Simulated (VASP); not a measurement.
# Cu5C2 in VASP: further runs, part 2 of 2

VASP 6.6.1. The steps go on from the part before.

## Step 5: Single point, PBE+D4

INCAR

```
SYSTEM = Cu5C2
PREC     = Accurate       ! precision mode
ENCUT    = 520            ! plane-wave cutoff, eV
EDIFF    = 1E-7           ! SCF threshold, eV
ISMEAR   = -1             ! smearing method
SIGMA    = 0.05           ! smearing width, eV
LREAL    = .FALSE.        ! projectors in reciprocal space
LASPH    = .TRUE.         ! aspherical terms in the spheres
NELM     = 60             ! most SCF steps
ALGO     = Normal         ! electronic algorithm
ISIF     = 2              ! what is computed and relaxed
LWAVE    = .FALSE.        ! write WAVECAR
LCHARG   = .TRUE.         ! write CHGCAR
GGA      = PE             ! functional
IVDW     = 13             ! dispersion correction
LELF     = .TRUE.         ! ELF
LVHAR    = .TRUE.       
LVACPOTAV= .TRUE.
```

KPOINTS

```
regular mesh
0
G
  12 12 1
  0 0 0
```

POSCAR

```
Cu5C2
1.0
    2.5560000000      0.0000000000      0.0000000000
   -1.2780000000      2.2135609321      0.0000000000
    0.0000000000      0.0000000000     24.5980000000
Cu C
5 2
Direct
    0.0000000000      0.0000000000      0.2642491259
    0.3333333333      0.6666666667      0.3490934222
    0.6666666667      0.3333333333      0.4339377185
    0.0000000000      0.0000000000      0.5187820148
    0.3333333333      0.6666666667      0.6036263111
    0.3333333333      0.6666666667      0.7357508741
    0.6666666667      0.3333333333      0.7357508741
```

Potentials or basis: VASP PAW PBE potentials, release 64 (Cu, C).

Started as:

```
> cat potpaw_PBE.64/Cu/POTCAR potpaw_PBE.64/C/POTCAR > POTCAR
> mpirun -np 1 vasp_std > vasp.out
```

OUTCAR:

```text
SYSTEM = Cu5C2
   PREC = Accurate
   ENCUT = 520
   EDIFF = 1E-7
   ISMEAR = -1
   LREAL = .FALSE.
   LASPH = .TRUE.
   NELM = 60
   ISIF = 2
   GGA = PE
   IVDW = 13

 ion  position               nearest neighbor table
   1  0.000  0.000  0.264-   2 2.56   2 2.56   2 2.56
   2  0.333  0.667  0.349-   1 2.56   3 2.56   3 2.56   1 2.56   1 2.56   3 2.56
   3  0.667  0.333  0.434-   2 2.56   4 2.56   2 2.56   4 2.56   4 2.56   2 2.56
   4  0.000  0.000  0.519-   5 2.56   3 2.56   5 2.56   3 2.56   5 2.56   3 2.56
   5  0.333  0.667  0.604-   4 2.56   4 2.56   4 2.56
   6  0.333  0.667  0.736-   7 1.48   7 1.48   7 1.48
   7  0.667  0.333  0.736-   6 1.48   6 1.48   6 1.48

  LATTYP: Found a hexagonal cell.
 ALAT       =     2.5560000000
 C/A-ratio  =     9.6236306729

  Lattice vectors:

 A1 = (   2.5560000000,   0.0000000000,   0.0000000000)
 A2 = (  -1.2780000000,   2.2135609321,   0.0000000000)
 A3 = (   0.0000000000,   0.0000000000,  24.5980000000)

Analysis of symmetry for initial positions (statically):
=====================================================================
 Subroutine PRICEL returns:
 Original cell was already a primitive cell.

 Routine SETGRP: Setting up the symmetry group for a
 hexagonal supercell.

 Subroutine GETGRP returns: Found  6 space group operations
 (whereof  6 operations were pure point group operations)
 out of a pool of 24 trial point group operations.

The static configuration has the point symmetry C_3v.

Analysis of symmetry for dynamics (positions and initial velocities):
=====================================================================
 Subroutine PRICEL returns:
 Original cell was already a primitive cell.
[... 130 lines left out ...]
   IMIX   =      4    mixing-type and parameters
     AMIX     =   0.40;   BMIX     =  1.00
     AMIX_MAG =   1.60;   BMIX_MAG =  1.00
  volume/ion in A,a.u.               =      19.88       134.17
  Fermi-wavevector in a.u.,A,eV,Ry     =   1.257007  2.375398 21.498105  1.580066
  Thomas-Fermi vector in A             =   2.390687
   LORBIT       =      0    0 simple, 1 ext, 2 COOP (PROOUT), +10 PAW based schemes
   GGA     = PE    functional components
   LHFCALC =     F    Hartree Fock is set to
   AEXX    =    0.0000 exact exchange contribution
   IVDW    =    13    specifies the selected vdW correction
   LEPSILON=     F    determine dielectric tensor
   LRPA    =     F    only Hartree local field effects (RPA)
 non-spin polarized calculation
  energy-cutoff  :      520.00
  volume of cell :      139.17
 maximum number of plane-waves:      3787
 NGX is ok and might be reduce to    20
   NGX =  9   NGY =  9   NGZ = 91

 number of electron      63.0000006 magnetization

 Free energy of the ion-electron system (eV)
  ---------------------------------------------------
  ext. energy  EPLUGINS =         0.00000000
  ---------------------------------------------------
  free energy    TOTEN  =       -35.98250952 eV

  energy without entropy =      -35.96707862  energy(sigma->0) =      -35.97479407

 E-fermi :   1.7900     XC(G=0):  -7.4412

 val. band max:        1.7525870027   @ k =   0.1667   0.1667   0.0000
 cond. band min:       1.8302914001   @ k =   0.2500   0.0833   0.0000
 fundamental gap:      0.0777043974
 Fermi energy:         1.7900262606

 k-point     1 :       0.0000    0.0000    0.0000
  band No.  band energies     occupation
      1     -17.0073      2.00000
      2      -7.2109      2.00000
      3      -6.3898      2.00000
      4      -5.4990      2.00000
      5      -4.9148      2.00000
      6      -3.7549      2.00000
[... 749 lines left out ...]
     36       6.1835      0.00000
     37       7.1667      0.00000

------------------------ aborting loop because EDIFF is reached ----------------------------------------

  DFT-D4 for vdW energy calculation

  Edisp (eV):   -2.68566

  FORCE on cell =-STRESS in cart. coord.  units (eV):
  Direction    XX          YY          ZZ          XY          YZ          ZX
  --------------------------------------------------------------------------------------
  -------------------------------------------------------------------------------------
  Total      -7.10083    -7.10083    -2.08813     0.00000     0.00000     0.00000
  in kB     -81.74620   -81.74620   -24.03894     0.00000     0.00000     0.00000
  external pressure =      -62.51 kB  Pullay stress =        0.00 kB

 VOLUME and BASIS-vectors are now :
 -----------------------------------------------------------------------------
  energy-cutoff  :      520.00
  volume of cell :      139.17
      direct lattice vectors                 reciprocal lattice vectors
     2.556000000  0.000000000  0.000000000     0.391236307  0.225880387  0.000000000
    -1.278000000  2.213560932  0.000000000     0.000000000  0.451760774  0.000000000
     0.000000000  0.000000000 24.598000000     0.000000000  0.000000000  0.040653712

 POSITION                                       TOTAL-FORCE (eV/Angst)
 -----------------------------------------------------------------------------------
      0.00000      0.00000      6.50000         0.000000      0.000000      0.161495
     -0.00000      1.47571      8.58700        -0.000000      0.000000      0.085579
      1.27800      0.73785     10.67400         0.000000     -0.000000      0.003220
      0.00000      0.00000     12.76100        -0.000000      0.000000     -0.055517
     -0.00000      1.47571     14.84800        -0.000000      0.000000     -0.130416
     -0.00000      1.47571     18.09800         0.000000      0.000000     -0.048493
      1.27800      0.73785     18.09800        -0.000000      0.000000     -0.015869
 -----------------------------------------------------------------------------------
    total drift:                                0.000002     -0.000000      0.000258

  FREE ENERGIE OF THE ION-ELECTRON SYSTEM (eV)
  ---------------------------------------------------
  free  energy   TOTEN  =       -38.6681699461 eV

  energy  without entropy=      -38.6527390454  energy(sigma->0) =      -38.66045450
```

stdout:

```text
POSCAR found type information on POSCAR CuC
 POSCAR found :  2 types and       7 ions
 scaLAPACK will be used
 LDA part: xc-table for (Slater+PW92), standard interpolation
 POSCAR, INCAR and KPOINTS ok, starting setup
 FFT: planning ... GRIDC
 FFT: planning ... GRID_SOFT
 FFT: planning ... GRID
 WAVECAR not read
 entering main loop
```

It took 4.1 min on 1 thread of Intel Xeon Platinum 8259CL at 2.50GHz (Skylake/Cascade Lake), shared host; peak memory 0.29 GiB.

Results:

```yaml
Free_energy: -38.6682 eV
Largest_force: 0.161 eV/Å
Band_gap_on_the_k_mesh: none (metal or under the smearing width)
Dispersion_energy_per_atom: -0.384 eV
```

Forces in eV/Å, atoms in the order of the input:
```
Cu   0.000  0.000  0.161
Cu   0.000  0.000  0.086
Cu   0.000  0.000  0.003
Cu   0.000  0.000 -0.056
Cu   0.000  0.000 -0.130
C    0.000  0.000 -0.048
C    0.000  0.000 -0.016
```

## Step 6: Single point, PBE+TS

Edit INCAR of step 5 so:

```diff
@@ -14,3 +14,3 @@
 GGA      = PE             ! functional
-IVDW     = 13             ! dispersion correction
+IVDW     = 2              ! dispersion correction
 LELF     = .TRUE.         ! ELF
```

KPOINTS is that of step 5.

POSCAR is that of step 5.

Potentials or basis: VASP PAW PBE potentials, release 64 (Cu, C).

Started as:

```
> cat potpaw_PBE.64/Cu/POTCAR potpaw_PBE.64/C/POTCAR > POTCAR
> mpirun -np 1 vasp_std > vasp.out
```

OUTCAR:

```text
SYSTEM = Cu5C2
   PREC = Accurate
   ENCUT = 520
   EDIFF = 1E-7
   ISMEAR = -1
   LREAL = .FALSE.
   LASPH = .TRUE.
   NELM = 60
   ISIF = 2
   GGA = PE
   IVDW = 2
  IVDW =   2

 ion  position               nearest neighbor table
   1  0.000  0.000  0.264-   2 2.56   2 2.56   2 2.56
   2  0.333  0.667  0.349-   1 2.56   3 2.56   3 2.56   1 2.56   1 2.56   3 2.56
   3  0.667  0.333  0.434-   2 2.56   4 2.56   2 2.56   4 2.56   4 2.56   2 2.56
[... 983 lines left out ...]
  -------------------------------------------------------------------------------------
  Total      -8.06831    -8.06831    -2.41547     0.00000     0.00000     0.00000
  in kB     -92.88407   -92.88407   -27.80742     0.00000     0.00000     0.00000
  external pressure =      -71.19 kB  Pullay stress =        0.00 kB

 VOLUME and BASIS-vectors are now :
 -----------------------------------------------------------------------------
  energy-cutoff  :      520.00
  volume of cell :      139.17
      direct lattice vectors                 reciprocal lattice vectors
     2.556000000  0.000000000  0.000000000     0.391236307  0.225880387  0.000000000
    -1.278000000  2.213560932  0.000000000     0.000000000  0.451760774  0.000000000
     0.000000000  0.000000000 24.598000000     0.000000000  0.000000000  0.040653712

 POSITION                                       TOTAL-FORCE (eV/Angst)
 -----------------------------------------------------------------------------------
      0.00000      0.00000      6.50000        -0.000000      0.000000      0.168734
     -0.00000      1.47571      8.58700        -0.000000     -0.000000      0.167296
      1.27800      0.73785     10.67400         0.000000      0.000000      0.010151
      0.00000      0.00000     12.76100        -0.000000      0.000000     -0.118940
     -0.00000      1.47571     14.84800         0.000000     -0.000000     -0.197921
     -0.00000      1.47571     18.09800        -0.000000      0.000000     -0.059482
      1.27800      0.73785     18.09800        -0.000000      0.000000      0.030162
 -----------------------------------------------------------------------------------
    total drift:                                0.000002     -0.000000      0.000258

  FREE ENERGIE OF THE ION-ELECTRON SYSTEM (eV)
  ---------------------------------------------------
  free  energy   TOTEN  =       -38.4706360920 eV

  energy  without entropy=      -38.4552051914  energy(sigma->0) =      -38.46292064
```

stdout:

```text
POSCAR found type information on POSCAR CuC
 POSCAR found :  2 types and       7 ions
 scaLAPACK will be used
 LDA part: xc-table for (Slater+PW92), standard interpolation
 POSCAR, INCAR and KPOINTS ok, starting setup
 FFT: planning ... GRIDC
 FFT: planning ... GRID_SOFT
 FFT: planning ... GRID
 WAVECAR not read
 entering main loop
 augmentation electrons   62.9776226162632
 total        electrons   62.9776226162632
 augmentation electrons   94.3022274976871
 total        electrons   94.3022274976871
 augmentation electrons   35.2478433837668
 soft         electrons   27.7297798076248
 total        electrons   62.9776231913917
 translations:           3           3           0
```

It took 4.4 min on 1 thread of Intel Xeon Platinum 8259CL at 2.50GHz (Skylake/Cascade Lake), shared host; peak memory 0.3 GiB.

Results:

```
Free energy                : -38.4706 eV
Largest force              : 0.198 eV/Å
Band gap on the k mesh     : none (metal or under the smearing width)
Hirshfeld charges          : Cu -0.01, +0.01, -0.00; C -0.01 e
Dispersion energy per atom : -0.355 eV
```

Forces in eV/Å, atoms in the order of the input:
```
Cu   0.000  0.000  0.169
Cu   0.000  0.000  0.167
Cu   0.000  0.000  0.010
Cu   0.000  0.000 -0.119
Cu   0.000  0.000 -0.198
C    0.000  0.000 -0.059
C    0.000  0.000  0.030
```

Caveat: atom-pairwise D2, TS and ULG terms overbind metals.

## Step 7: Overview

```csv
level,potentials or basis,gap on the mesh (eV),largest force (eV/Å)
LDA,"VASP PAW LDA potentials, release 64 (Cu, C)",none,0.49
PBE,"VASP PAW PBE potentials, release 64 (Cu, C)",none,0.08
PBE+D3(BJ),"VASP PAW PBE potentials, release 64 (Cu, C)",none,0.16
PBE+D4,"VASP PAW PBE potentials, release 64 (Cu, C)",none,0.16
PBE+TS,"VASP PAW PBE potentials, release 64 (Cu, C)",none,0.20
```

Alike in all rows: task single point; no spin polarisation; cell as given; k mesh 12 × 12 × 1; cutoff (eV) 520; smearing fermi-dirac 0.05 eV.

Caveats: atom-pairwise D2, TS and ULG terms overbind metals (some runs).

Total energies depend on the potentials used, so only differences within one code and one set of settings carry meaning.
